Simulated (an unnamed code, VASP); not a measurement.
# Cross-check of GaAs (GaAs(110)) between VASP and the unnamed code, part 2 of 3

Wanted: the spread between two codes on one cell, functional and k mesh.  The structure shown is the end of the VASP relaxation below.

VASP 6.6.1 and the unnamed code.

So far: The structure; VASP: relaxation, PBE.

**3. The unnamed code: single point, PBE**

Level of this step: the unnamed code beside VASP: Kohn-Sham DFT, plane waves, PBE (unnamed code).

The unnamed code runs on its default PAW (the set named soft_2) files.

The same cell, functional, mesh and smearing now go to the unnamed code, which takes its cutoff from its data sets.

Contents of input.yaml:

```yaml
crystal:
  lattice:
    - [4.15492224, 0.0, 0.0]
    - [0.0, 5.87594739, 0.0]
    - [0.0, 0.0, 32.15184381]
  atoms:
    - { symbol: Ga, position: [0.0, 0.05774978, 0.26322044] }
    - { symbol: Ga, position: [0.5, 0.48436833, 0.30828596] }
    - { symbol: Ga, position: [0.0, 0.99307702, 0.37440591] }
    - { symbol: Ga, position: [0.5, 0.49470877, 0.43640338] }
    - { symbol: Ga, position: [0.0, 0.99735001, 0.5] }
    - { symbol: Ga, position: [0.5, 0.49470877, 0.56359662] }
    - { symbol: Ga, position: [0.0, 0.99307702, 0.62559409] }
    - { symbol: Ga, position: [0.5, 0.48436833, 0.69171404] }
    - { symbol: Ga, position: [0.0, 0.05774978, 0.73677956] }
    - { symbol: As, position: [0.0, 0.73137854, 0.3115008] }
    - { symbol: As, position: [0.5, 0.25984835, 0.24161835] }
    - { symbol: As, position: [0.0, 0.74179055, 0.43722334] }
    - { symbol: As, position: [0.5, 0.24116671, 0.37327245] }
    - { symbol: As, position: [0.0, 0.74179055, 0.56277666] }
    - { symbol: As, position: [0.5, 0.24447389, 0.5] }
    - { symbol: As, position: [0.0, 0.73137854, 0.6884992] }
    - { symbol: As, position: [0.5, 0.24116671, 0.62672755] }
    - { symbol: As, position: [0.5, 0.25984835, 0.75838165] }
hamiltonian:
  xc: pbe
  pseudopotentials: { kind: paw }
kpoints:
  mp_grid: { grid: [6, 4, 1] }
scf:
  occupations: { method: gaussian, width: 0.03 }
  n_extra_bands: 8
efield:
  axis: 3
  dipole_correction: true
  ramp_width: 0.04
output:
  forces: true
  eigenvalues: true
```

Run with:

```
$ dft run input.yaml --threads 8 --pin off --max-ram 18432MiB --backend cpu --events-out ev --progress --plain --runs-dir out
```

Numbers of over 12 decimals in the logs are rounded to 6 here.

The program printed:

```text
scf.n_extra_bands = 8 over 126 filled bands (N_el = 252.0): the run solves 134 bands
Engine: dft, aarch64-unknown-linux-gnu
Pseudopotentials: kind: paw
Pseudopotential: Ga, paw, valence charge 13, recommended cutoff 420 eV (normal), Ga.paw
Pseudopotential: As, paw, valence charge 15, recommended cutoff 420 eV (normal), As.paw
Functional definition: PBE
  parameter kappa = 0.804
  parameter beta = 0.066725
  exchange = pbe_x(kappa = kappa, mu = beta*pi^2/3)
  correlation = pbe_c(beta = beta)
Crystal: 18 atoms, lattice volume = 784.958 Å³
Basis set: ecut = 420 eV, 15229 PW (Γ), exchange–correlation on 60×80×432 points (8 copies of the dense FFT grid, shifted against one another)
Bands: 134, of which v1, the nominal top of the filled ones, is band 126 counted from 1 (125 counted from 0)
Symmetry: 2 space group operations
k-points: 12 of 24 (time reversal used)
Non-local potential: Ga, projectors of the file, l = 0: 2, l = 1: 2, l = 2: 3, l = 3: 1
Non-local potential: As, projectors of the file, l = 0: 2, l = 1: 2, l = 2: 3, l = 3: 1
PAW form: soft (Blöchl's): semilocal exchange-correlation on the pseudo side does not see the compensation charge
PAW one-centre angular grid: Ga, 590 points (default); XC on 64 Gauss nodes
PAW one-centre angular grid: As, 590 points (default); XC on 64 Gauss nodes
Initial density: superposition of atomic densities (neutral atoms: chi_scale 0, normalization atom), corrected by the library's trained network
Initial wavefunctions: pseudopotential atomic-orbital guess
Functional: x = pbe(κ = 0.804, μ = 0.219515), c = pbe(β = 0.066725)
SCF iter   1: F=—  HF=-77756.843130 eV  |F-HF|=—  |Δ(HF+E_count)|=         —  Δρ=1.66e-3  dr2=1.35e-1  ethr=1.77e-3  p=0.000 e·Å  D=1.41e-13 V/Å  ΔV_dip=-0.00 eV  dr2_dipole=1.45e-10  V_vac-E_F(+/−)=4.61/4.61 eV  ⟨swp⟩=6.3  Hψ=5986  notcnv=0
efield: sawtooth ramp at fractional position 0.9800 (placed from the atoms, in the widest stretch of the axis that holds none; the zero of the levels goes with the place), width 0.0400; the density the first Hamiltonian is built on has a dipole p = 0.000 e·Å; the dipole correction subtracts the counter field D = 1.41e-13 V/Å, which shifts the + side's vacuum level by -0.00 eV against the − side's; the planar-averaged density in the ramp window peaks in size at 8.1e-6 e/Å³
preconditioner: auto → Resta (q_TF=auto, 2.258 Å⁻¹)  ε∞=2.9  [insulator: Δε(μ)=0.440 eV  Ē_g=12.341 eV  σ=0.030 eV  W_gap=1.00  n_scr=164 (ndim 8)  ℏωp=16.9 eV  f_vac=0.434  D(μ)=0.00/eV (n_scr^D=0)  ε∞_Penn≈2.9  vacuum switching on, ρ_ref=1.1e-2 e/Å³]
SCF iter   2: F=—  HF=-77756.831955 eV  |F-HF|=—  |Δ(HF+E_count)|=   1.12e-2  Δρ=1.07e-3  dr2=1.17e-1  ethr=5.37e-5  p=0.000 e·Å  D=2.19e-6 V/Å  ΔV_dip=-0.00 eV  dr2_dipole=2.77e-10  V_vac-E_F(+/−)=4.91/4.91 eV  ⟨swp⟩=3.8  Hψ=3207  notcnv=0  defer=28
SCF iter   3: F=—  HF=-77756.821231 eV  |F-HF|=—  |Δ(HF+E_count)|=   1.07e-2  Δρ=6.33e-4  dr2=5.03e-3  ethr=4.64e-5  p=0.000 e·Å  D=7.28e-7 V/Å  ΔV_dip=-0.00 eV  dr2_dipole=4.10e-12  V_vac-E_F(+/−)=4.75/4.75 eV  ⟨swp⟩=2.8  Hψ=1860  notcnv=0  defer=28
SCF iter   4: F=—  HF=-77756.822416 eV  |F-HF|=—  |Δ(HF+E_count)|=   1.19e-3  Δρ=3.05e-4  dr2=7.01e-4  ethr=2.00e-6  p=-0.000 e·Å  D=-6.12e-7 V/Å  ΔV_dip=0.00 eV  dr2_dipole=1.46e-11  V_vac-E_F(+/−)=4.75/4.75 eV  ⟨swp⟩=2.0  Hψ=2674  notcnv=0  defer=28
SCF iter   5: F=—  HF=-77756.822060 eV  |F-HF|=—  |Δ(HF+E_count)|=   3.57e-4  Δρ=1.16e-4  dr2=1.26e-4  ethr=2.78e-7  p=-0.000 e·Å  D=-7.20e-7 V/Å  ΔV_dip=0.00 eV  dr2_dipole=1.37e-10  V_vac-E_F(+/−)=4.75/4.75 eV  ⟨swp⟩=2.0  Hψ=2668  notcnv=0  defer=28
SCF iter   6: F=—  HF=-77756.822142 eV  |F-HF|=—  |Δ(HF+E_count)|=   8.22e-5  Δρ=5.52e-5  dr2=2.17e-5  ethr=4.99e-8  p=0.000 e·Å  D=3.90e-6 V/Å  ΔV_dip=-0.00 eV  dr2_dipole=7.43e-9  V_vac-E_F(+/−)=4.74/4.74 eV  ⟨swp⟩=2.0  Hψ=3092  notcnv=0  defer=28
SCF iter   7: F=—  HF=-77756.822252 eV  |F-HF|=—  |Δ(HF+E_count)|=   1.10e-4  Δρ=1.80e-5  dr2=4.94e-6  ethr=8.60e-9  p=-0.000 e·Å  D=-9.64e-6 V/Å  ΔV_dip=0.00 eV  dr2_dipole=4.81e-8  V_vac-E_F(+/−)=4.74/4.74 eV  ⟨swp⟩=2.0  Hψ=3120  notcnv=0  defer=28
SCF iter   8: F=—  HF=-77756.822252 eV  |F-HF|=—  |Δ(HF+E_count)|=   2.35e-7  Δρ=7.20e-6  dr2=6.02e-7  ethr=1.96e-9  p=0.000 e·Å  D=2.13e-5 V/Å  ΔV_dip=-0.00 eV  dr2_dipole=2.21e-7  V_vac-E_F(+/−)=4.74/4.74 eV  ⟨swp⟩=2.0  Hψ=3092  notcnv=0  defer=28
SCF iter   9: F=—  HF=-77756.822253 eV  |F-HF|=—  |Δ(HF+E_count)|=   5.64e-7  Δρ=3.52e-6  dr2=1.79e-6  ethr=2.39e-10  p=-0.000 e·Å  D=-6.02e-5 V/Å  ΔV_dip=0.00 eV  dr2_dipole=1.75e-6  V_vac-E_F(+/−)=4.74/4.74 eV  ⟨swp⟩=2.0  Hψ=2552  notcnv=0  defer=28  recentre
SCF iter  10: F=—  HF=-77756.822253 eV  |F-HF|=—  |Δ(HF+E_count)|=   2.13e-7  Δρ=2.37e-6  dr2=2.10e-7  ethr=2.39e-10  p=0.000 e·Å  D=1.91e-5 V/Å  ΔV_dip=-0.00 eV  dr2_dipole=1.73e-7  V_vac-E_F(+/−)=4.74/4.74 eV  ⟨swp⟩=2.0  Hψ=1827  notcnv=0  defer=28
SCF iter  11: F=-77756.822253 eV  HF=-77756.822253 eV  |F-HF|=4.37e-11  |Δ(HF+E_count)|=   3.69e-8  Δρ=1.06e-6  dr2=2.04e-8  ethr=3.97e-11  p=0.000 e·Å  D=1.70e-6 V/Å  ΔV_dip=-0.00 eV  dr2_dipole=1.45e-9  V_vac-E_F(+/−)=4.74/4.74 eV  ⟨swp⟩=9.2  Hψ=5695  notcnv=0
SCF 1 converged in 11 iterations: F = -77756.822253 eV  dr2 = 2.04e-8
  greatest PAW one-centre occupation: 0.999 electrons in one spin orbital (limit 2), on the As atom at site 17 (counted from 0), in its partial waves of l = 2
SCF converged after 11 iterations
Free energy (F): -77756.822253 eV
Harris-Foulkes:  -77756.822253 eV  (|F-HF|=4.37e-11)
Internal energy: -77756.822253 eV  (E = F + TS)
E sigma→0 (E₀):  -77756.822253 eV
Fermi energy:    2.028163 eV
Dipole field:    D = -0.000024 V/Å  (p = -0.000105 e·Å, saw-weighted, corrected)
Work function:   Φ+ = 4.7440 eV   Φ− = 4.7432 eV
Levels:          The Fermi level and band energies are counted from a zero that moves with the ramp; work functions are not
--- Per-component energies (eV) ---
  E_band       = -4353.494430
  E_kinetic    = 1950.914058
  E_local      = -279147.416974  (includes V_loc(G=0)·N_el)
  E_nonlocal   = -2214.998358
  E_hartree    = 138945.772731
  E_xc         = -1324.322315
  E_vxc        = -1220.643586  (∫ρ·V_xc dr)
  E_paw        = -34415.903270  (= ΣΔE_a)
  E_vpaw       = -1612.853369  (= ΣTr[D̂ρ^β])
  E_aug_tail   = -0.000870  (compensation charges beyond the density's cutoff)
  E_efield     = 0.000000  (sawtooth field / dipole correction)
  E_vefield    = 0.000000  (∫n·V_field dr)
  E_ewald      = 98449.132746
  E_smearing   = -0.000000  (= −TS)
  E_closure    = 0.000000  (closes the sum)
  Σ components = -77756.822253   (vs F -77756.822253, Δ=0.00e0)
--- Forces (eV/Å), atoms counted from 1 ---
  atom   1  Ga     0.00000000     0.01332733     0.00383417
  atom   2  Ga     0.00000000     0.01511748     0.01573404
  atom   3  Ga     0.00000000    -0.02026471     0.00694924
  atom   4  Ga     0.00000000    -0.02811181     0.01437162
  atom   5  Ga     0.00000000    -0.00912820    -0.00000801
  atom   6  Ga     0.00000000    -0.02811419    -0.01438638
  atom   7  Ga     0.00000000    -0.02026788    -0.00696008
  atom   8  Ga     0.00000000     0.01511230    -0.01574206
  atom   9  Ga     0.00000000     0.01332012    -0.00383507
  atom  10  As     0.00000000     0.02198571     0.01332699
  atom  11  As     0.00000000     0.00477078     0.08124512
  atom  12  As     0.00000000    -0.01157976     0.00737210
  atom  13  As     0.00000000     0.02036113     0.01524986
  atom  14  As     0.00000000    -0.01157913    -0.00735346
  atom  15  As     0.00000000    -0.02206528     0.00001011
  atom  16  As     0.00000000     0.02198852    -0.01331448
  atom  17  As     0.00000000     0.02036365    -0.01523340
  atom  18  As     0.00000000     0.00477034    -0.08124186
  max |Σ_I F_I| component: 1.85e-5 eV/Å
--- Band table (eV; the first three rows and the last of 12) ---
  k-point 0: bands = [... 122 lower, 1.5979, 1.6131, 1.6733, 1.7671, 2.2892, 3.0781, 3.2882, 3.3735, ... 4 higher]
  k-point 1: bands = [... 122 lower, 1.2281, 1.2365, 1.3758, 1.4390, 2.9614, 3.0089, 3.2087, 3.2685, ... 4 higher]
  k-point 2: bands = [... 122 lower, 0.7848, 0.8323, 1.0085, 1.0402, 2.6249, 2.7184, 2.9411, 3.2025, ... 4 higher]
  k-point 11: bands = [... 122 lower, 0.6178, 0.7629, 1.0448, 1.2069, 2.7145, 3.2878, 3.3310, 4.2365, ... 4 higher]
```

Run time: 48 s. Hardware: 8 threads of Arm Neoverse N1, shared host; peak memory 4.1 GiB; 6.3 min of CPU time.

In the SCF lines HF is the Harris–Foulkes energy and dr2 the Hartree energy of the density residual, in eV; the loop may stop once dr2 is under the threshold and the program's other checks hold. Hψ counts applications of the Hamiltonian.

**4. Comparison**

Known differences besides the PAW data sets themselves: the data sets hold 252 valence electrons in the unnamed code (default PAW (the set named soft_2) files) and 72 in VASP; the cutoff is 420 eV in the unnamed code and 320 eV in VASP (PREC = Normal, projectors in real space); VASP leaves aspherical gradient terms in its spheres out (LASPH is not set), the unnamed code keeps them. Total energies have different zeros and are not compared.

Both answers:

```csv
quantity,unnamed code,VASP,difference
gap on the k mesh (eV),0.522,0.552,-0.029
```

At this near-relaxed geometry the largest component of a force difference is 66 meV/Å.

**5. What moves the difference**

The difference is large enough to ask for its cause, so further runs change the set-up of one program at a time, as the table lists.

```csv
run,r.m.s. force difference (meV/Å)
as above,14
norm-conserving potentials (cutoff 1143 eV),13
```

The further unnamed-code run took 3.3 min on 8 threads of Arm Neoverse N1, shared host.

**6. The unnamed code: band structure, PBE**

The same path points are solved in both programs, so levels can be compared one by one.

Contents of input.yaml:

```yaml
crystal:
  lattice:
    - [4.1549222447, 0.0, 0.0]
    - [0.0, 5.8759473891, 0.0]
    - [0.0, 0.0, 32.1518438136]
  atoms:
    - { symbol: Ga, position: [0.0, 0.0577497807, 0.263220443] }
    - { symbol: Ga, position: [0.5, 0.4843683325, 0.3082859639] }
    - { symbol: Ga, position: [0.0, 0.9930770182, 0.3744059091] }
    - { symbol: Ga, position: [0.5, 0.4947087697, 0.4364033764] }
    - { symbol: Ga, position: [0.0, 0.9973500076, 0.5] }
    - { symbol: Ga, position: [0.5, 0.4947087697, 0.5635966236] }
    - { symbol: Ga, position: [0.0, 0.9930770182, 0.6255940909] }
    - { symbol: Ga, position: [0.5, 0.4843683325, 0.6917140361] }
    - { symbol: Ga, position: [0.0, 0.0577497807, 0.736779557] }
    - { symbol: As, position: [0.0, 0.7313785412, 0.3115008013] }
    - { symbol: As, position: [0.5, 0.2598483475, 0.2416183464] }
    - { symbol: As, position: [0.0, 0.7417905528, 0.4372233353] }
    - { symbol: As, position: [0.5, 0.2411667067, 0.3732724529] }
    - { symbol: As, position: [0.0, 0.7417905528, 0.5627766647] }
    - { symbol: As, position: [0.5, 0.2444738938, 0.5] }
    - { symbol: As, position: [0.0, 0.7313785412, 0.6884991987] }
    - { symbol: As, position: [0.5, 0.2411667067, 0.6267275471] }
    - { symbol: As, position: [0.5, 0.2598483475, 0.7583816536] }
hamiltonian:
  xc: pbe
  pseudopotentials: { kind: paw }
kpoints:
  mp_grid: { grid: [6, 4, 1] }
  band_path:
    path:
      - [0.0, 0.0, 0.0]
      - [0.07692, 0.0, 0.0]
      - [0.15385, 0.0, 0.0]
      - [0.26923, 0.0, 0.0]
      - [0.34615, 0.0, 0.0]
      - [0.42308, 0.0, 0.0]
      - [0.5, 0.0, 0.0]
      - [0.5, 0.07692, 0.0]
      - [0.5, 0.19231, 0.0]
      - [0.5, 0.26923, 0.0]
      - [0.5, 0.34615, 0.0]
      - [0.5, 0.46154, 0.0]
      - [0.5, 0.5, 0.0]
      - [0.42308, 0.5, 0.0]
      - [0.30769, 0.5, 0.0]
      - [0.23077, 0.5, 0.0]
      - [0.11538, 0.5, 0.0]
      - [0.03846, 0.5, 0.0]
      - [0.0, 0.5, 0.0]
      - [0.0, 0.38462, 0.0]
      - [0.0, 0.30769, 0.0]
      - [0.0, 0.23077, 0.0]
      - [0.0, 0.11538, 0.0]
      - [0.0, 0.03846, 0.0]
      - [0.03846, 0.03846, 0.0]
      - [0.11538, 0.11538, 0.0]
      - [0.19231, 0.19231, 0.0]
      - [0.30769, 0.30769, 0.0]
      - [0.38462, 0.38462, 0.0]
      - [0.5, 0.5, 0.0]
    npoints: 1
scf:
  occupations: { method: gaussian, width: 0.03 }
  n_extra_bands: 15
efield:
  axis: 3
  dipole_correction: true
  ramp_width: 0.04
output:
  forces: true
  eigenvalues: true
```

The program printed:

```text
[...]
Crystal: 18 atoms, lattice volume = 784.958 Å³
Basis set: ecut = 420 eV, 15229 PW (Γ), exchange–correlation on 60×80×432 points (8 copies of the dense FFT grid, shifted against one another)
Bands: 141, of which v1, the nominal top of the filled ones, is band 126 counted from 1 (125 counted from 0)
Symmetry: 2 space group operations
[...]
k-point 0: bands = [... 122 lower, 1.5979, 1.6131, 1.6733, 1.7671, 2.2892, 3.0781, 3.2882, 3.3734, ... 11 higher]
  k-point 1: bands = [... 122 lower, 1.2282, 1.2365, 1.3758, 1.4390, 2.9614, 3.0089, 3.2087, 3.2685, ... 11 higher]
  k-point 2: bands = [... 122 lower, 0.7848, 0.8323, 1.0085, 1.0402, 2.6249, 2.7185, 2.9411, 3.2025, ... 11 higher]
  k-point 11: bands = [... 122 lower, 0.6179, 0.7629, 1.0448, 1.2070, 2.7145, 3.2878, 3.3310, 4.2365, ... 11 higher]
[key lines of the parts left out:]
SCF converged after 10 iterations
Free energy (F): -77756.822253 eV
Fermi energy:    2.028178 eV
Dipole field:    D = 0.000076 V/Å  (p = 0.000329 e·Å, saw-weighted, corrected)
Work function:   Φ+ = 4.7425 eV   Φ− = 4.7449 eV
```

Run time: 1.9 min. Hardware: 8 threads; peak memory 5.6 GiB.

(Part 2 of 3 ends here.)

[Lines on the potential files, build, host, timing and source positions are cut from VASP's logs without a mark.]

[Logs are printed without paths, hosts, clocks, repeated set-up lines and the standing remarks that a program may print on its own settings, such as how far it seeks lower states.]

[Hosts, paths, dates, database ids (printed as entryN), source tags and the programs' standing remarks are cut or masked in the printed files.]
